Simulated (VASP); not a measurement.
# Li3SI (Pm-3m) in VASP: a series of runs, part 2 of 2

VASP 6.6.1. Earlier steps stand in the parts before.

### 3 Single point, HSE06

The input, POSCAR:

```
Li3SI
1.0
    4.7368166536      0.0000000000      0.0000000000
    0.0000000000      4.7368166536      0.0000000000
    0.0000000000      0.0000000000      4.7368166536
I S Li
1 1 3
Direct
    0.0000000000      0.0000000000      0.0000000000
    0.5000000000      0.5000000000      0.5000000000
    0.5000000000      0.5000000000      0.0000000000
    0.5000000000      0.0000000000      0.5000000000
    0.0000000000      0.5000000000      0.5000000000
```

The input, INCAR.step1:

```
PREC = Accurate
ENCUT = 520
EDIFF = 1E-5
ISMEAR = 0
SIGMA = 0.01
LREAL = F
LASPH = T
NELM = 80
ALGO = Normal
ISIF = 2
LWAVE = T
LCHARG = F
NBANDS = 19
GGA = PE
LUSENCCL = F
```

The input, INCAR.step2:

```
PREC = Accurate
ENCUT = 520
EDIFF = 1E-6
ISMEAR = 0
SIGMA = 0.01
LREAL = F
LASPH = T
NELM = 80
ALGO = Normal
ISIF = 2
LWAVE = F
LCHARG = F
GGA = PE
LHFCALC = T
HFSCREEN = 0.2079
PRECFOCK = Fast
NBANDS = 19
ISTART = 1
LUSENCCL = F
```

The input, KPOINTS:

```
Automatic mesh
0
Gamma
  4 4 4
```

Potentials or basis: VASP PAW PBE potentials, release 64 (I, S, Li_sv).

On the command line:

```sh
$ cat potpaw_PBE.64/I/POTCAR potpaw_PBE.64/S/POTCAR potpaw_PBE.64/Li_sv/POTCAR > POTCAR
$ cp INCAR.step1 INCAR
$ mpirun -np 1 vasp_std > vasp.out
$ cp INCAR.step2 INCAR
$ mpirun -np 1 vasp_std > vasp.out
```

OUTCAR:

```text
PREC = Accurate
   ENCUT = 520
   EDIFF = 1E-6
   ISMEAR = 0
   LREAL = F
   LASPH = T
   NELM = 80
   ISIF = 2
   GGA = PE
   LHFCALC = T
   HFSCREEN = 0.2079
   PRECFOCK = Fast
   ISTART = 1

 ion  position               nearest neighbor table
   1  0.000  0.000  0.000-
   2  0.500  0.500  0.500-   3 2.37   4 2.37   5 2.37   3 2.37   4 2.37   5 2.37
   3  0.500  0.500  0.000-   2 2.37   2 2.37
   4  0.500  0.000  0.500-   2 2.37   2 2.37
   5  0.000  0.500  0.500-   2 2.37   2 2.37

  LATTYP: Found a simple cubic cell.
 ALAT       =     4.7368166536

  Lattice vectors:

 A1 = (   4.7368166536,   0.0000000000,   0.0000000000)
 A2 = (   0.0000000000,   4.7368166536,   0.0000000000)
 A3 = (   0.0000000000,   0.0000000000,   4.7368166536)

Analysis of symmetry for initial positions (statically):
=====================================================================
 Subroutine PRICEL returns:
 Original cell was already a primitive cell.

 Routine SETGRP: Setting up the symmetry group for a
 simple cubic supercell.

 Subroutine GETGRP returns: Found 48 space group operations
 (whereof 48 operations were pure point group operations)
 out of a pool of 48 trial point group operations.

The static configuration has the point symmetry O_h .

Analysis of symmetry for dynamics (positions and initial velocities):
=====================================================================
 Subroutine PRICEL returns:
 Original cell was already a primitive cell.

 Routine SETGRP: Setting up the symmetry group for a
 simple cubic supercell.

 Subroutine GETGRP returns: Found 48 space group operations
 (whereof 48 operations were pure point group operations)
 out of a pool of 48 trial point group operations.

The dynamic configuration has the point symmetry O_h .

 Subroutine INISYM returns: Found 48 space group operations
 (whereof 48 operations are pure point group operations),
 and found     1 'primitive' translations

----------------------------------------------------------------------------------------

                                     Primitive cell

  volume of cell :     106.2820

  direct lattice vectors                    reciprocal lattice vectors
     4.736816654  0.000000000  0.000000000     0.211112245  0.000000000  0.000000000
     0.000000000  4.736816654  0.000000000     0.000000000  0.211112245  0.000000000
     0.000000000  0.000000000  4.736816654     0.000000000  0.000000000  0.211112245

  length of vectors
     4.736816654  4.736816654  4.736816654     0.211112245  0.211112245  0.211112245

  position of ions in fractional coordinates (direct lattice)
     0.000000000  0.000000000  0.000000000
     0.500000000  0.500000000  0.500000000
     0.500000000  0.500000000  0.000000000
     0.500000000  0.000000000  0.500000000
     0.000000000  0.500000000  0.500000000

  ion indices of the primitive-cell ions
   primitive index   ion index
                 1           1
                 2           2
[... 37 lines left out ...]
  0.500000  0.500000  0.000000      3.000000
  0.250000  0.250000  0.250000      8.000000
  0.500000  0.250000  0.250000     12.000000
  0.500000  0.500000  0.250000      6.000000
  0.500000  0.500000  0.500000      1.000000
   k-points           NKPTS =     10   k-points in BZ     NKDIM =     64   number of bands    NBANDS=     19
   number of dos      NEDOS =    301   number of ions     NIONS =      5
   total plane-waves  NPLWV =  46656
   dimension x,y,z NGX =    36 NGY =   36 NGZ =   36
   dimension x,y,z NGXF=    72 NGYF=   72 NGZF=   72
   ions per type =               1   1   3
   NGX,Y,Z   is equivalent  to a cutoff of  12.63, 12.63, 12.63 a.u.
   NGXF,Y,Z  is equivalent  to a cutoff of  25.27, 25.27, 25.27 a.u.
 SYSTEM =  unknown system
   PREC   = accura    normal or accurate (medium, high low for compatibility)
   ISTART =      1    job   : 0-new  1-cont  2-samecut
   ICHARG =      0    charge: 1-file 2-atom 10-const
   ISPIN  =      1    spin polarized calculation?
   LNONCOLLINEAR =      F non collinear calculations
   LSORBIT =      F    spin-orbit coupling
   LASPH  =      T    aspherical Exc in radial PAW
   ENCUT  =  520.0 eV  38.22 Ry    6.18 a.u.   8.81  8.81  8.81*2*pi/ulx,y,z
   NELM   =     80;   NELMIN=  2; NELMDL=  0     # of ELM steps
   EDIFF  = 0.1E-05   stopping-criterion for ELM
   LREAL  =      F    real-space projection
   EDIFFG = 0.1E-04   stopping-criterion for IOM
   NSW    =      0    number of steps for IOM
   IBRION =     -1    ionic relax: 0-MD 1-quasi-New 2-CG
   NFREE  =      0    steps in history (QN), initial steepest desc. (CG)
   ISIF   =      2    stress and relaxation
   ISYM   =      3    0-nonsym 1-usesym 2-fastsym
   POTIM  = 0.5000    time-step for ionic-motion
   TEBEG  =    0.0;   TEEND  =   0.0 temperature during run
   PSTRESS=    0.0 pullay stress
   NELECT =      22.0000    total number of electrons
   NUPDOWN=      -1.0000    fix difference up-down
   EMIN   =  10.00;   EMAX   =-10.00  energy-range for DOS
   EFERMI =   0.00;   METHOD = LEGACY
   ISMEAR =     0;   SIGMA  =   0.01  broadening in eV -4-tet -1-fermi 0-gaus
   EFERMI_NEDOS =   21; number of points for ismear=-14 and -15
   IALGO  =     38    algorithm
   IMIX   =      1    mixing-type and parameters
     AMIX     =   0.40;   BMIX     =  1.00
     AMIX_MAG =   1.60;   BMIX_MAG =  1.00
  volume/ion in A,a.u.               =      21.26       143.45
  Fermi-wavevector in a.u.,A,eV,Ry     =   0.968417  1.830043 12.759977  0.937832
  Thomas-Fermi vector in A             =   2.098385
   LORBIT       =      0    0 simple, 1 ext, 2 COOP (PROOUT), +10 PAW based schemes
   GGA     = PE    functional components
   LHFCALC =     T    Hartree Fock is set to
   PRECFOCK=fast      Normal, Fast or Accurate (Low or Medium for compatibility)
   ENCUT4O =  -1.0   cutoff for four orbital integrals eV
   NKREDX  =     1    reduce k-point grid by
   NKREDY  =     1    reduce k-point grid by
   NKREDZ  =     1    reduce k-point grid by
   AEXX    =    0.2500 exact exchange contribution
   HFSCREEN=    0.2079 screening length (either q_TF or 0.3 A-1)
   HFSCREENC=   0.2079 screening length for correlation (either q_TF or 0.3 A-1)
   ENCUTFOCK=  -1.0 apply spherical cutoff to Coloumb kernel
   IVDW    =     0    specifies the selected vdW correction
   LEPSILON=     F    determine dielectric tensor
   LRPA    =     F    only Hartree local field effects (RPA)
 non-spin polarized calculation
 Gauss-broadening in eV      SIGMA  =   0.01
  energy-cutoff  :      520.00
  volume of cell :      106.28
 maximum number of plane-waves:      2897
 NGX is ok and might be reduce to    36
  NGX = 20; NGY = 20; NGZ = 20

 number of electron      21.9999971 magnetization

 Free energy of the ion-electron system (eV)
  ---------------------------------------------------
  ext. energy  EPLUGINS =         0.00000000
  ---------------------------------------------------
  free energy    TOTEN  =       -19.88591985 eV

  energy without entropy =      -19.88591985  energy(sigma->0) =      -19.88591985

 E-fermi :   1.0941     XC(G=0):  -6.7931

 val. band max:        0.9345572154   @ k =   0.5000   0.5000   0.0000
 cond. band min:       5.4101051217   @ k =   0.5000   0.5000   0.0000
 fundamental gap:      4.4755479062
 Fermi energy:         1.0941122853

 k-point     1 :       0.0000    0.0000    0.0000
  band No.  band energies     occupation
      1     -46.8018      2.00000
      2     -46.7934      2.00000
      3     -46.7934      2.00000
      4     -11.5693      2.00000
      5     -10.3257      2.00000
      6      -1.3206      2.00000
[... 197 lines left out ...]
      6      -1.2850      2.00000
[... 11 lines left out ...]
     18      11.2588      0.00000
     19      11.3288      0.00000

------------------------ aborting loop because EDIFF is reached ----------------------------------------

  FORCE on cell =-STRESS in cart. coord.  units (eV):
  Direction    XX          YY          ZZ          XY          YZ          ZX
  --------------------------------------------------------------------------------------
  -------------------------------------------------------------------------------------
  Total       -0.2742912     -0.2742912     -0.2742912     -0.0000000     -0.0000000     -0.0000000
  in kB       -4.1348781     -4.1348781     -4.1348781     -0.0000000     -0.0000000     -0.0000000
  external PRESSURE =      -4.1348781 kB  Pullay stress =       0.0000000 kB

 VOLUME and BASIS-vectors are now :
 -----------------------------------------------------------------------------
  energy-cutoff  :      520.00
  volume of cell :      106.28
      direct lattice vectors                 reciprocal lattice vectors
     4.736816654  0.000000000  0.000000000     0.211112245  0.000000000  0.000000000
     0.000000000  4.736816654  0.000000000     0.000000000  0.211112245  0.000000000
     0.000000000  0.000000000  4.736816654     0.000000000  0.000000000  0.211112245

 POSITION                                       TOTAL-FORCE (eV/Angst)
 -----------------------------------------------------------------------------------
      0.00000      0.00000      0.00000         0.000000      0.000000      0.000000
      2.36841      2.36841      2.36841         0.000000      0.000000      0.000000
      2.36841      2.36841      0.00000         0.000000      0.000000      0.000000
      2.36841      0.00000      2.36841         0.000000      0.000000      0.000000
      0.00000      2.36841      2.36841         0.000000      0.000000      0.000000
 -----------------------------------------------------------------------------------
    total drift:                                0.000018      0.000005      0.000009

  FREE ENERGIE OF THE ION-ELECTRON SYSTEM (eV)
  ---------------------------------------------------
  free  energy   TOTEN  =       -19.8859198485 eV

  energy  without entropy=      -19.8859198485  energy(sigma->0) =      -19.88591985
```

Wall time 4.4 min (1 × NVIDIA H100 80GB with 1 thread of AMD EPYC 7R13 (Zen 3), shared host); peak memory 1.3 GiB.

Results:

```
Free energy            : -19.8859 eV
Band gap on the k mesh : 4.48 eV
```

Caveat: the cutoff is under 1.25 times the usual one of these potentials, so pressure, stress and relaxed cells hold a basis-set (Pulay) error; the PAW data sets were made with another functional, which shifts forces and pressure a little; spin-orbit coupling is left out, which moves the levels of the heavy elements. A k mesh can miss the band edges.
